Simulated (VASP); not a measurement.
# LuCrO4: a series over U, part 2 of 4

What does DFT+U do to LuCrO4? The start is a cell from a database of measured crystal structures.

VASP 6.6.1, plane waves and PAW; the level of theory is named at each step.

Still holding for the runs below: The magnetic state follows from one typed start and may not be the lowest. The k-mesh is coarse for a metal.

So far, largest spin moment in the PAW sphere (μB): step 2 (series over U, start order fm, U 0) 0.84.

## (3) Series over U, start order AFM, U 0

This step: PBEsol, spin-polarised from an antiferromagnetic start; plane waves and PAW (Lu, Cr, O) (VASP 6.6.1).

File INCAR:

```
SYSTEM = LuCrO4
PREC = Normal
ENCUT = 480
EDIFF = 1E-06
NELM = 150
ISMEAR = 0
SIGMA = 0.05
LREAL = .FALSE.
ALGO = Normal
GGA = PS
NBANDS = 66
ISPIN = 2
MAGMOM = 0 0 3 -3 0 0 0 0 0 0 0 0
LASPH = .TRUE.
LMAXMIX = 4
LORBIT = 11
LWAVE = .FALSE.
LCHARG = .FALSE.
KPAR = 2
AMIX = 0.2
BMIX = 1E-04
AMIX_MAG = 0.8
BMIX_MAG = 1E-04
NEDOS = 1200
```

File POSCAR:

```
LuCrO4
1.0
   -3.5093000000      3.5093000000      3.0950000000
    3.5093000000     -3.5093000000      3.0950000000
    3.5093000000      3.5093000000     -3.0950000000
Lu Cr O
2 2 8
Direct
    0.7500000000      0.2500000000      0.5000000000
    0.0000000000      0.0000000000      0.0000000000
    0.2500000000      0.7500000000      0.5000000000
    0.5000000000      0.5000000000      0.0000000000
    0.6690000000      0.8490000000      0.1800000000
    0.5990000000      0.9190000000      0.6800000000
    0.6690000000      0.4890000000      0.8200000000
    0.2390000000      0.9190000000      0.3200000000
    0.0810000000      0.7610000000      0.6800000000
    0.1510000000      0.3310000000      0.8200000000
    0.0810000000      0.4010000000      0.3200000000
    0.5110000000      0.3310000000      0.1800000000
```

File KPOINTS:

```
Automatic mesh
0
Gamma
4 4 4
0 0 0
```

PAW data sets: Lu, Cr and O (PBE family, release 64).

Started as:

```bash
mpirun -np 2 vasp_std
```

The program printed:

```text
[banner, memory and clock lines left out]
running    2 mpi-ranks, on    1 nodes
 distrk:  each k-point on    1 cores,    2 groups
 distr:  one band on    1 cores,    1 groups

 POSCAR found type information on POSCAR LuCrO
 POSCAR found :  3 types and      12 ions
 [... a notice as in an earlier step ...]

 LDA part: xc-table for (Slater+PW92), standard interpolation
 POSCAR, INCAR and KPOINTS ok, starting setup
 FFT: planning ... GRIDC
 FFT: planning ... GRID_SOFT
 FFT: planning ... GRID
 WAVECAR not read
 entering main loop
       N       E                     dE             d eps       ncg     rms          rms(c)
DAV:   1     0.139198655608E+04    0.13920E+04   -0.41824E+04  5368   0.468E+03
DAV:   2     0.267910233629E+03   -0.11241E+04   -0.10445E+04  4344   0.889E+02
DAV:   3    -0.740249216138E+02   -0.34194E+03   -0.32403E+03  3920   0.290E+02
DAV:   4    -0.120659804598E+03   -0.46635E+02   -0.45948E+02  4424   0.108E+02
DAV:   5    -0.124172785429E+03   -0.35130E+01   -0.34902E+01  5642   0.292E+01    0.827E+01
DAV:   6    -0.102301689531E+03    0.21871E+02   -0.49369E+01  5924   0.633E+01    0.322E+01
DAV:   7    -0.102113923864E+03    0.18777E+00   -0.15989E+01  5966   0.501E+01    0.310E+01
DAV:   8    -0.101984122671E+03    0.12980E+00   -0.48546E+00  6288   0.270E+01    0.152E+01
DAV:   9    -0.102174447101E+03   -0.19032E+00   -0.19181E+00  5672   0.268E+01    0.938E+00
DAV:  10    -0.101837186202E+03    0.33726E+00   -0.55743E-01  5480   0.114E+01    0.312E+00
DAV:  11    -0.101831738989E+03    0.54472E-02   -0.89892E-02  4776   0.350E+00    0.184E+00
DAV:  12    -0.101833007337E+03   -0.12683E-02   -0.34533E-02  5960   0.147E+00    0.134E+00
DAV:  13    -0.101839684810E+03   -0.66775E-02   -0.12474E-02  5160   0.137E+00    0.768E-01
DAV:  14    -0.101839882671E+03   -0.19786E-03   -0.22270E-03  5040   0.387E-01    0.269E-01
DAV:  15    -0.101839867809E+03    0.14862E-04   -0.63605E-04  5592   0.501E-01    0.151E-01
DAV:  16    -0.101839847670E+03    0.20140E-04   -0.36003E-04  6408   0.389E-01    0.988E-02
DAV:  17    -0.101839833763E+03    0.13907E-04   -0.21842E-04  5184   0.134E-01    0.581E-02
DAV:  18    -0.101839837428E+03   -0.36654E-05   -0.39911E-05  5352   0.114E-01    0.760E-03
DAV:  19    -0.101839839090E+03   -0.16622E-05   -0.10785E-05  4608   0.202E-02    0.153E-02
DAV:  20    -0.101839838670E+03    0.42001E-06   -0.90816E-07  2192   0.199E-02
   1 F= -.10183984E+03 E0= -.10183500E+03  d E =-.967069E-02  mag=    -0.0000
```

Run time: 2.2 min. Hardware: 2 MPI ranks of AMD EPYC 7R43, shared host; peak memory 0.61 GiB.

Parts of OUTCAR (step 3):

```text
 Found     13 irreducible k-points:

   NELECT =     110.0000    total number of electrons

 E-fermi :   3.3545

 spin component 1
 k-point     1 :       0.0000    0.0000    0.0000
  band No.  band energies     occupation
    ...
     52       0.0683      1.00000
     53       0.0683      1.00000
     54       0.3343      1.00000
     55       2.7318      1.00000
     56       3.2012      0.99999
     57       4.0320      0.00000
     58       4.2423      0.00000
     59       4.3873      0.00000
     60       5.4068      0.00000
     61       5.6028      0.00000
    ...

 k-point     2 :       0.2500    0.0000    0.0000
  band No.  band energies     occupation
    ...
     52       0.0192      1.00000
     53       0.1293      1.00000
     54       0.2861      1.00000
     55       3.0871      1.00000
     56       3.3116      0.88758
     57       4.0265      0.00000
     58       4.3519      0.00000
     59       4.5406      0.00000
     60       5.0417      0.00000
     61       5.4428      0.00000
    ...

 k-point     3 :       0.5000    0.0000    0.0000
  band No.  band energies     occupation
    ...
     50      -0.5862      1.00000
     51      -0.3927      1.00000
     52      -0.3846      1.00000
     53       0.1866      1.00000
     54       0.1972      1.00000
     55       3.4227      0.02693
     56       3.4294      0.01703
     57       4.0438      0.00000
     58       4.3669      0.00000
     59       4.5025      0.00000
    ...

 k-point     4 :       0.2500    0.2500    0.0000
  band No.  band energies     occupation
    ...
     50      -0.7482      1.00000
     51      -0.3419      1.00000
     52      -0.0280      1.00000
     53      -0.0025      1.00000
     54       0.1843      1.00000
     55       3.4247      0.02344
     56       3.4368      0.00994
     57       4.0321      0.00000
     58       4.3711      0.00000
     59       4.5156      0.00000
    ...

  Total        7.1271724      7.1271724      8.9312527      0.0000000      0.0000000      0.0000000
  in kB       74.8973084     74.8973084     93.8558442      0.0000000      0.0000000      0.0000000
  external PRESSURE =      81.2168203 kB  Pullay stress =       0.0000000 kB

 POSITION                                       TOTAL-FORCE (eV/Angst)
 -----------------------------------------------------------------------------------
     -0.00000      3.50930      1.54750        -0.000000      0.000000      0.000000
      0.00000      0.00000      0.00000        -0.000000     -0.000000      0.000000
      3.50930     -0.00000      1.54750        -0.000000     -0.000000      0.000000
      0.00000      0.00000      3.09500        -0.000000      0.000000      0.000000
      1.26335      0.00000      4.14111         2.648358      0.000000      2.167117
      3.50930      1.26335      2.59361         0.000000      2.648358      2.167117
      2.24595      3.50930      1.04611        -2.648358     -0.000000      2.167117
      3.50930     -1.26335      2.59361        -0.000000     -2.648358      2.167117
      4.77265      0.00000      0.50139         2.648358      0.000000     -2.167117
      3.50930      2.24595     -1.04611        -0.000000     -2.648358     -2.167117
      2.24595      0.00000      0.50139        -2.648358     -0.000000     -2.167117
      0.00000      1.26335      2.04889         0.000000      2.648358     -2.167117
 -----------------------------------------------------------------------------------
    total drift:                               -0.000000     -0.000000      0.000000

  FREE ENERGIE OF THE ION-ELECTRON SYSTEM (eV)
  ---------------------------------------------------
  free  energy   TOTEN  =      -101.8398386704 eV

  energy  without entropy=     -101.8301679762  energy(sigma->0) =     -101.83500332

 total charge
# of ion       s       p       d       f       tot
--------------------------------------------------
    1        2.179   6.096   0.748  14.114  23.137
    2        2.179   6.096   0.748  14.114  23.137
    3        0.767   1.306   5.155   0.000   7.228
    4        0.767   1.306   5.155   0.000   7.228
    5        1.574   3.459   0.000   0.000   5.033
    6        1.574   3.459   0.000   0.000   5.033
    7        1.574   3.459   0.000   0.000   5.033
    8        1.574   3.459   0.000   0.000   5.033
    9        1.574   3.459   0.000   0.000   5.033
   10        1.574   3.459   0.000   0.000   5.033
   11        1.574   3.459   0.000   0.000   5.033
   12        1.574   3.459   0.000   0.000   5.033
--------------------------------------------------
tot         18.482  42.479  11.805  28.228 100.995

 magnetization (x)
# of ion       s       p       d       f       tot
--------------------------------------------------
    1        0.007  -0.000  -0.008   0.000  -0.000
    2       -0.007   0.000   0.008  -0.000   0.000
    3        0.005   0.002   0.710   0.000   0.717
    4       -0.005  -0.002  -0.710   0.000  -0.717
    5        0.001  -0.007   0.000   0.000  -0.007
    6       -0.001   0.007   0.000   0.000   0.007
    7        0.001  -0.007   0.000   0.000  -0.007
    8       -0.001   0.007   0.000   0.000   0.007
    9       -0.001   0.007   0.000   0.000   0.007
   10        0.001  -0.007   0.000   0.000  -0.007
   11       -0.001   0.007   0.000   0.000   0.007
   12        0.001  -0.007   0.000   0.000  -0.007
--------------------------------------------------
tot          0.000   0.000  -0.000   0.000  -0.000

[... 9 parts as in an earlier step ...]

[... 4 further parts left out ...]
```

This step gave:

| Property | Result |
| --- | --- |
| free energy (TOTEN) | -101.8398 eV |
| energy at zero smearing | -101.8350 eV |
| Fermi energy | 3.354 eV |
| DOS at the Fermi level | 9.415 states/eV/cell |

Spin moment in the PAW sphere by atom:

| atom | spin moment in the PAW sphere (μB) |
| --- | --- |
| Lu1 | 0.000 |
| Lu2 | 0.000 |
| Cr3 | 0.717 |
| Cr4 | -0.717 |
| O5 | -0.007 |
| O6 | 0.007 |
| O7 | -0.007 |
| O8 | 0.007 |
| O9 | 0.007 |
| O10 | -0.007 |
| O11 | 0.007 |
| O12 | -0.007 |

The density of states has structure finer than the step of the table below, so its rows give means over 1 eV, whole bins alone (the curve runs from -12.0 to 7.74 eV). Peaks (eV: height): total up -6.9: 9.28, -5.6: 10.8, -4.8: 38.7, -3.5: 8.60; total down -6.9: 9.28, -5.6: 10.8, -4.8: 38.7, -3.5: 8.60; Lu d up 4.6: 3.78; Lu d down 4.6: 3.78; Lu f up -4.8: 35.7.

Means over bins of 0.112 eV. Table of density of states by energy, zero at the Fermi level; means over each step; 7 of 12 lines; values in states/eV/cell:

| energy (eV) | total up | total down | Lu d up | Lu d down | Lu f up | Lu f down | Cr p up |
| --- | --- | --- | --- | --- | --- | --- | --- |
| -9 | 0 | 0 | 0 | 0 | 0 | 0 | 0 |
| -8 | 0.528 | 0.528 | 0.00678 | 0.00678 | 0.00279 | 0.00279 | 0.00465 |
| -7 | 6.06 | 6.06 | 0.189 | 0.189 | 0.0807 | 0.0807 | 0.0788 |
| -6 | 6.59 | 6.59 | 0.149 | 0.149 | 0.515 | 0.515 | 0.273 |
| -5 | 15.4 | 15.4 | 0.132 | 0.132 | 11.5 | 11.5 | 0.202 |
| -4 | 6.72 | 6.72 | 0.154 | 0.154 | 1.85 | 1.85 | 0.250 |
| -3 | 2.66 | 2.66 | 0.0298 | 0.0298 | 0.162 | 0.162 | 0.0191 |
| -2 | 0 | 0 | 0 | 0 | 0 | 0 | 0 |
| -1 | 0.0170 | 0.0170 | 0.00144 | 0.00144 | 0 | 0 | 9.2e-6 |
| 0 | 1.99 | 1.99 | 0.0591 | 0.0591 | 0.00929 | 0.00929 | 0.00273 |
| 1 | 3.20 | 3.20 | 0.0979 | 0.0979 | 0.0181 | 0.0181 | 0.0865 |
| 2 | 4.19 | 4.19 | 0.224 | 0.224 | 0.0181 | 0.0181 | 0.341 |
| 3 | 0.609 | 0.609 | 0.0209 | 0.0209 | 0.00357 | 0.00357 | 0.0526 |
| 4 | 0.772 | 0.732 | 0.353 | 0.353 | 6.6e-4 | 6.6e-4 | 7.2e-4 |
| 5 | 1.21 | 1.25 | 0.730 | 0.745 | 0.00130 | 0.00138 | 0.00163 |
| 6 | 0 | 0 | 0 | 0 | 0 | 0 | 0 |

Force by atom:

| atom | x (eV/Å) | y (eV/Å) | z (eV/Å) | size |
| --- | --- | --- | --- | --- |
| Lu1 | 0.00 | 0.00 | 0.00 | 0.00 |
| Lu2 | 0.00 | 0.00 | 0.00 | 0.00 |
| Cr3 | 0.00 | 0.00 | 0.00 | 0.00 |
| Cr4 | 0.00 | 0.00 | 0.00 | 0.00 |
| O5 | 2.65 | 0.00 | 2.17 | 3.42 |
| O6 | 0.00 | 2.65 | 2.17 | 3.42 |
| O7 | -2.65 | 0.00 | 2.17 | 3.42 |
| O8 | 0.00 | -2.65 | 2.17 | 3.42 |
| O9 | 2.65 | 0.00 | -2.17 | 3.42 |
| O10 | 0.00 | -2.65 | -2.17 | 3.42 |
| O11 | -2.65 | 0.00 | -2.17 | 3.42 |
| O12 | 0.00 | 2.65 | -2.17 | 3.42 |

The density of states holds every band computed, so its fall toward the upper end of the range is no gap.

Energy at zero smearing: -101.83500 eV.

## (4) Series over U, start order fm, U 1

This step: PBEsol, DFT+U (Cr d 1 eV), spin-polarised from a ferromagnetic start; plane waves and PAW (Lu, Cr, O) (VASP 6.6.1).

INCAR: that of step 3 with these lines changed.

```diff
@@ -12,3 +12,9 @@
 ISPIN = 2
-MAGMOM = 0 0 3 -3 0 0 0 0 0 0 0 0
+MAGMOM = 0 0 3 3 0 0 0 0 0 0 0 0
+LDAU = .TRUE.
+LDAUTYPE = 2
+LDAUL = -1 2 -1
+LDAUU = 0 1 0
+LDAUJ = 0 0 0
+LDAUPRINT = 1
 LASPH = .TRUE.
```

POSCAR is that of step 3.

KPOINTS is that of step 3.

Started as:

```bash
mpirun -np 2 vasp_std
```

The program printed:

```text
[... set-up lines as in an earlier step ...]
 entering main loop
       N       E                     dE             d eps       ncg     rms          rms(c)
DAV:   1     0.139572555653E+04    0.13957E+04   -0.42085E+04  5372   0.468E+03
DAV:   2     0.276531440644E+03   -0.11192E+04   -0.10387E+04  4256   0.886E+02
DAV:   3    -0.706122211227E+02   -0.34714E+03   -0.32664E+03  3946   0.292E+02
DAV:   4    -0.118279347853E+03   -0.47667E+02   -0.46879E+02  4460   0.109E+02
[...]
DAV:  19    -0.995836661874E+02    0.27735E-05   -0.26733E-05  4040   0.453E-02    0.155E-02
DAV:  20    -0.995836647100E+02    0.14773E-05   -0.55929E-06  3840   0.332E-02    0.545E-03
DAV:  21    -0.995836642616E+02    0.44844E-06   -0.39870E-06  2992   0.485E-02
   1 F= -.99583664E+02 E0= -.99578982E+02  d E =-.936445E-02  mag=     2.0001
```

Run time: 2.3 min. Hardware: 2 MPI ranks; peak memory 0.6 GiB; 4.6 min of CPU time.

From OUTCAR (step 4):

```text
  Total        7.3151306      7.3151306      9.0702124      0.0000000      0.0000000      0.0000000
  in kB       76.8725045     76.8725045     95.3161299      0.0000000      0.0000000      0.0000000
  external PRESSURE =      83.0203796 kB  Pullay stress =       0.0000000 kB

 POSITION                                       TOTAL-FORCE (eV/Angst)
 -----------------------------------------------------------------------------------
     -0.00000      3.50930      1.54750        -0.000000     -0.000000     -0.000000
      0.00000      0.00000      0.00000        -0.000000     -0.000000      0.000000
      3.50930     -0.00000      1.54750        -0.000000     -0.000000      0.000000
      0.00000      0.00000      3.09500        -0.000000     -0.000000      0.000000
      1.26335      0.00000      4.14111         2.691654     -0.000000      2.163260
      3.50930      1.26335      2.59361        -0.000000      2.691654      2.163260
      2.24595      3.50930      1.04611        -2.691654     -0.000000      2.163260
      3.50930     -1.26335      2.59361        -0.000000     -2.691654      2.163260
      4.77265      0.00000      0.50139         2.691654     -0.000000     -2.163260
      3.50930      2.24595     -1.04611         0.000000     -2.691654     -2.163260
      2.24595      0.00000      0.50139        -2.691654      0.000000     -2.163260
      0.00000      1.26335      2.04889        -0.000000      2.691654     -2.163260
 -----------------------------------------------------------------------------------
    total drift:                               -0.000000     -0.000000      0.000000

  FREE ENERGIE OF THE ION-ELECTRON SYSTEM (eV)
  ---------------------------------------------------
  free  energy   TOTEN  =       -99.5836642616 eV

  energy  without entropy=      -99.5742998106  energy(sigma->0) =      -99.57898204

 magnetization (x)
# of ion       s       p       d       f       tot
--------------------------------------------------
    1        0.011   0.003   0.025   0.001   0.040
    2        0.011   0.003   0.025   0.001   0.040
    3        0.006   0.004   0.900   0.000   0.910
    4        0.006   0.004   0.900   0.000   0.910
    5       -0.000  -0.006   0.000   0.000  -0.006
    6       -0.000  -0.006   0.000   0.000  -0.006
    7       -0.000  -0.006   0.000   0.000  -0.006
    8       -0.000  -0.006   0.000   0.000  -0.006
    9       -0.000  -0.006   0.000   0.000  -0.006
   10       -0.000  -0.006   0.000   0.000  -0.006
   11       -0.000  -0.006   0.000   0.000  -0.006
   12       -0.000  -0.006   0.000   0.000  -0.006
--------------------------------------------------
tot          0.030  -0.033   1.851   0.001   1.850

[... 2 parts as in an earlier step ...]

[... 1 further part left out ...]
[key lines of the parts left out:]
E-fermi :   3.1668
```

Energy at zero smearing: -99.57898 eV.

The run ends at a pressure of 8.30 GPa, with forces up to 3.5 eV/Å.

## (5) Series over U, start order AFM, U 1

This step: PBEsol, DFT+U (Cr d 1 eV), spin-polarised from an antiferromagnetic start; plane waves and PAW (Lu, Cr, O) (VASP 6.6.1).

INCAR: that of step 4 with these lines changed.

```diff
@@ -12,3 +12,3 @@
 ISPIN = 2
-MAGMOM = 0 0 3 3 0 0 0 0 0 0 0 0
+MAGMOM = 0 0 3 -3 0 0 0 0 0 0 0 0
 LDAU = .TRUE.
```

POSCAR is that of step 4.

KPOINTS is that of step 4.

Started as:

```bash
mpirun -np 2 vasp_std
```

The program printed:

```text
[... set-up lines as in an earlier step ...]
 entering main loop
       N       E                     dE             d eps       ncg     rms          rms(c)
DAV:   1     0.139462651566E+04    0.13946E+04   -0.41815E+04  5378   0.468E+03
DAV:   2     0.275235182507E+03   -0.11194E+04   -0.10402E+04  4248   0.889E+02
DAV:   3    -0.710820002930E+02   -0.34632E+03   -0.32840E+03  3984   0.291E+02
DAV:   4    -0.118162965388E+03   -0.47081E+02   -0.46449E+02  4404   0.109E+02
[...]
DAV:  15    -0.995244777640E+02    0.47826E-04   -0.21644E-04  5120   0.187E-01    0.519E-02
DAV:  16    -0.995244847062E+02   -0.69422E-05   -0.27020E-05  5992   0.685E-02    0.116E-02
DAV:  17    -0.995244850561E+02   -0.34992E-06   -0.29375E-06  3408   0.348E-02
   1 F= -.99524485E+02 E0= -.99521538E+02  d E =-.589330E-02  mag=    -0.0000
```

Run time: 1.9 min. Hardware: 2 MPI ranks; peak memory 0.6 GiB; 3.9 min of CPU time.

Parts of OUTCAR (step 5):

```text
  Total        7.2459913      7.2459913      8.9838234      0.0000000     -0.0000000      0.0000000
  in kB       76.1459400     76.1459400     94.4082946      0.0000000     -0.0000000      0.0000000
  external PRESSURE =      82.2333915 kB  Pullay stress =       0.0000000 kB

 POSITION                                       TOTAL-FORCE (eV/Angst)
 -----------------------------------------------------------------------------------
     -0.00000      3.50930      1.54750        -0.000000     -0.000000      0.000000
      0.00000      0.00000      0.00000        -0.000000     -0.000000      0.000000
      3.50930     -0.00000      1.54750        -0.000000     -0.000000      0.000000
      0.00000      0.00000      3.09500        -0.000000     -0.000000      0.000000
      1.26335      0.00000      4.14111         2.657322      0.000000      2.162618
      3.50930      1.26335      2.59361         0.000000      2.657322      2.162618
      2.24595      3.50930      1.04611        -2.657322     -0.000000      2.162618
      3.50930     -1.26335      2.59361        -0.000000     -2.657322      2.162618
      4.77265      0.00000      0.50139         2.657322     -0.000000     -2.162618
      3.50930      2.24595     -1.04611        -0.000000     -2.657322     -2.162618
      2.24595      0.00000      0.50139        -2.657322     -0.000000     -2.162618
      0.00000      1.26335      2.04889        -0.000000      2.657322     -2.162618
 -----------------------------------------------------------------------------------
    total drift:                               -0.000000     -0.000000      0.000000

  FREE ENERGIE OF THE ION-ELECTRON SYSTEM (eV)
  ---------------------------------------------------
  free  energy   TOTEN  =       -99.5244850561 eV

  energy  without entropy=      -99.5185917539  energy(sigma->0) =      -99.52153840

 magnetization (x)
# of ion       s       p       d       f       tot
--------------------------------------------------
    1        0.007   0.000  -0.007   0.001   0.000
    2       -0.007  -0.000   0.007  -0.001  -0.000
    3        0.005   0.003   0.798   0.000   0.806
    4       -0.005  -0.003  -0.798   0.000  -0.806
    5        0.001  -0.001   0.000   0.000  -0.000
    6       -0.001   0.001   0.000   0.000   0.000
    7        0.001  -0.001   0.000   0.000  -0.000
    8       -0.001   0.001   0.000   0.000   0.000
    9       -0.001   0.001   0.000   0.000   0.000
   10        0.001  -0.001   0.000   0.000  -0.000
   11       -0.001   0.001   0.000   0.000   0.000
   12        0.001  -0.001   0.000   0.000  -0.000
--------------------------------------------------
tot          0.000   0.000   0.000   0.000   0.000

[... 2 parts as in an earlier step ...]

[... 1 further part left out ...]
[key lines of the parts left out:]
E-fermi :   3.1656
```

Energy at zero smearing: -99.52154 eV.

The run ends at a pressure of 8.22 GPa, with forces up to 3.4 eV/Å.

(Continued in part 3 of 4.)

[Lines on the potential files, build, host, timing and source positions are cut from VASP's logs without a mark.]

[Logs are printed without paths, hosts, clocks, repeated set-up lines and the standing remarks that a program may print on its own settings, such as how far it seeks lower states.]

[Hosts, paths, dates, database ids (printed as entryN), source tags and the programs' standing remarks are cut or masked in the printed files.]

[In band tables of VASP the shares of atoms and orbitals are scaled to a sum of 1 inside the atoms' spheres.]

[Runs that stopped without an error message from VASP are left out.]
